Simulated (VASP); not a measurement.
These are PBEsol GGA, VASP's PBE PAW potentials (set 64) (plane waves; VASP) values and carry that method's errors.

VASP ran on this input.

### KPOINTS
```
Automatic mesh
0
G
  5 7 7
0 0 0
```

### INCAR
```
ALGO=Normal
EDIFF=1E-6
EDIFFG=-0.01
ENCUT=500
GGA=PS
IBRION=2
ISIF=3
ISMEAR=1
LASPH=.TRUE.
LATTICE_CONSTRAINTS=.FALSE. .FALSE. .TRUE.
LCHARG=.FALSE.
LMAXMIX=6
LREAL=.FALSE.
LWAVE=.FALSE.
NELM=100
NSW=30
PREC=Accurate
SIGMA=0.1
SYSTEM=HgTe
```

POSCAR:
```
HgTe
1
    6.6970961382     0.0000000000     0.0000000000
    0.0000000000     4.7485975192     0.0000000000
    0.0000000000     0.0000000000     4.4946249801
Hg Te
2 2
Direct
  0.9946088389   0.0000000000   1.0000000000
  0.4946088389   0.5000000000   0.5000000000
  0.2553911611   0.0000000000   0.5000000000
  0.7553911611   0.5000000000   0.0000000000
```

POTCAR, in this order: Hg Te (PBE.64 set). Program: vasp_std.

What VASP printed:

File OUTCAR:
```
 ion  position               nearest neighbor table
   1  0.995  0.000  0.000-   3 2.85   3 2.85   4 2.86   4 2.86
   2  0.495  0.500  0.500-   4 2.85   4 2.85   3 2.86   3 2.86
   3  0.255  0.000  0.500-   1 2.85   1 2.85   2 2.86   2 2.86
   4  0.755  0.500  0.000-   2 2.85   2 2.85   1 2.86   1 2.86
  LATTYP: Found a simple orthorhombic cell.
 ALAT       =     4.4946249801
 B/A-ratio  =     1.0565058354
 C/A-ratio  =     1.4900233430
 Subroutine PRICEL returns following result:
  LATTYP: Found a body centered orthorhombic cell.
 ALAT       =     4.4946249801
 B/A-ratio  =     1.0565058354
 C/A-ratio  =     1.4900233430
 Subroutine GETGRP returns: Found  4 space group operations
The static configuration has the point symmetry C_2v.
The dynamic configuration has the point symmetry C_2v.
 Subroutine INISYM returns: Found  4 space group operations
 Subroutine IBZKPT returns following result:
 Found     48 irreducible k-points:

 Following reciprocal coordinates:
            Coordinates               Weight
  0.000000  0.000000  0.000000      1.000000
  0.200000  0.000000  0.000000      2.000000
  0.400000  0.000000  0.000000      2.000000
  0.000000  0.142857  0.000000      2.000000
  0.200000  0.142857  0.000000      4.000000
  0.400000  0.142857  0.000000      4.000000
  0.000000  0.285714  0.000000      2.000000
  0.200000  0.285714  0.000000      4.000000
  0.400000  0.285714  0.000000      4.000000
  0.000000  0.428571  0.000000      2.000000
  0.200000  0.428571  0.000000      4.000000
  0.400000  0.428571  0.000000      4.000000
  0.000000  0.000000  0.142857      2.000000
  0.200000  0.000000  0.142857      4.000000
  0.400000  0.000000  0.142857      4.000000
  0.000000  0.142857  0.142857      4.000000
  0.200000  0.142857  0.142857      8.000000
  0.400000  0.142857  0.142857      8.000000
  0.000000  0.285714  0.142857      4.000000
  0.200000  0.285714  0.142857      8.000000
  0.400000  0.285714  0.142857      8.000000
  0.000000  0.428571  0.142857      4.000000
  0.200000  0.428571  0.142857      8.000000
  0.400000  0.428571  0.142857      8.000000
  0.000000  0.000000  0.285714      2.000000
  0.200000  0.000000  0.285714      4.000000
  0.400000  0.000000  0.285714      4.000000
  0.000000  0.142857  0.285714      4.000000
  0.200000  0.142857  0.285714      8.000000
  0.400000  0.142857  0.285714      8.000000
  0.000000  0.285714  0.285714      4.000000
  0.200000  0.285714  0.285714      8.000000
  0.400000  0.285714  0.285714      8.000000
  0.000000  0.428571  0.285714      4.000000
  0.200000  0.428571  0.285714      8.000000
  0.400000  0.428571  0.285714      8.000000
  0.000000  0.000000  0.428571      2.000000
  0.200000  0.000000  0.428571      4.000000
  0.400000  0.000000  0.428571      4.000000
  0.000000  0.142857  0.428571      4.000000
   k-points           NKPTS =     48   k-points in BZ     NKDIM =     48   number of bands    NBANDS=     22
   number of dos      NEDOS =    301   number of ions     NIONS =      4
   total plane-waves  NPLWV =  64800
   dimension x,y,z NGX =    50 NGY =   36 NGZ =   36
   dimension x,y,z NGXF=   100 NGYF=   72 NGZF=   72
   ions per type =               2   2
   PREC   = accura    normal or accurate (medium, high low for compatibility)
   ISTART =      0    job   : 0-new  1-cont  2-samecut
   ICHARG =      2    charge: 1-file 2-atom 10-const
   ISPIN  =      1    spin polarized calculation?
   LNONCOLLINEAR =      F non collinear calculations
   LSORBIT =      F    spin-orbit coupling
...
```

### OSZICAR
```
       N       E                     dE             d eps       ncg     rms          rms(c)
DAV:   1     0.233532585383E+03    0.23353E+03   -0.15542E+04  2112   0.137E+03
DAV:   2     0.400954050091E+01   -0.22952E+03   -0.22344E+03  2322   0.311E+02
DAV:   3    -0.896671845514E+01   -0.12976E+02   -0.12792E+02  2468   0.729E+01
DAV:   4    -0.915497935988E+01   -0.18826E+00   -0.18818E+00  2718   0.809E+00
DAV:   5    -0.915681123206E+01   -0.18319E-02   -0.18318E-02  2546   0.830E-01    0.983E+00
DAV:   6    -0.871773362500E+01    0.43908E+00   -0.12164E+00  2298   0.126E+01    0.773E+00
DAV:   7    -0.870794509201E+01    0.97885E-02   -0.37712E-01  2262   0.358E+00    0.288E+00
DAV:   8    -0.870218583280E+01    0.57593E-02   -0.44496E-02  2322   0.222E+00    0.807E-01
DAV:   9    -0.870205201699E+01    0.13382E-03   -0.43264E-03  2334   0.706E-01    0.249E-01
DAV:  10    -0.870196711928E+01    0.84898E-04   -0.44909E-04  2378   0.216E-01    0.515E-02
DAV:  11    -0.870198094929E+01   -0.13830E-04   -0.23820E-04  2260   0.130E-01    0.525E-02
DAV:  12    -0.870197566401E+01    0.52853E-05   -0.20940E-05  2370   0.428E-02    0.424E-02
DAV:  13    -0.870197247809E+01    0.31859E-05   -0.24966E-05  2256   0.385E-02    0.245E-02
DAV:  14    -0.870197278672E+01   -0.30863E-06   -0.31317E-06  1842   0.135E-02
   1 F= -.87019728E+01 E0= -.87019171E+01  d E =-.870197E+01
```

### OUTCAR
```
------------------------ aborting loop because EDIFF is reached ----------------------------------------
  FORCE on cell =-STRESS in cart. coord.  units (eV):
  Direction    XX          YY          ZZ          XY          YZ          ZX
  --------------------------------------------------------------------------------------
  Total       -1.4376100     -2.0609926     -0.0139206      0.0000000      0.0000000      0.0000000
  in kB      -16.1141095    -23.1015790     -0.1560353      0.0000000      0.0000000      0.0000000
  external PRESSURE =     -13.1239079 kB  Pullay stress =       0.0000000 kB
  volume of cell :      142.94
      direct lattice vectors                 reciprocal lattice vectors
     6.697096138  0.000000000  0.000000000     0.149318448  0.000000000  0.000000000
     0.000000000  4.748597519  0.000000000     0.000000000  0.210588494  0.000000000
     0.000000000  0.000000000  4.494624980     0.000000000  0.000000000  0.222487973
 POSITION                                       TOTAL-FORCE (eV/Angst)
 -----------------------------------------------------------------------------------
      6.66099      0.00000      0.00000         0.001726      0.000000      0.000000
      3.31244      2.37430      2.24731         0.001726     -0.000000      0.000000
      1.71038      0.00000      2.24731        -0.001726      0.000000     -0.000000
      5.05893      2.37430      0.00000        -0.001726      0.000000     -0.000000
 -----------------------------------------------------------------------------------
    total drift:                               -0.001073     -0.000000      0.000000
  FREE ENERGIE OF THE ION-ELECTRON SYSTEM (eV)
  ---------------------------------------------------
  free  energy   TOTEN  =        -8.7019727867 eV

  energy  without entropy=       -8.7018057087  energy(sigma->0) =       -8.70191709

 reached required accuracy - stopping structural energy minimisation
```
(Selected blocks of OUTCAR.)

The compound is HgTe in the zinc blende structure. This is a periodic bulk cell without vacuum or surfaces, which stands for a (110) film: the first two axes are held at an in-plane strain of +3 % and +3 %, and the third, along the film's normal, is free to relax.
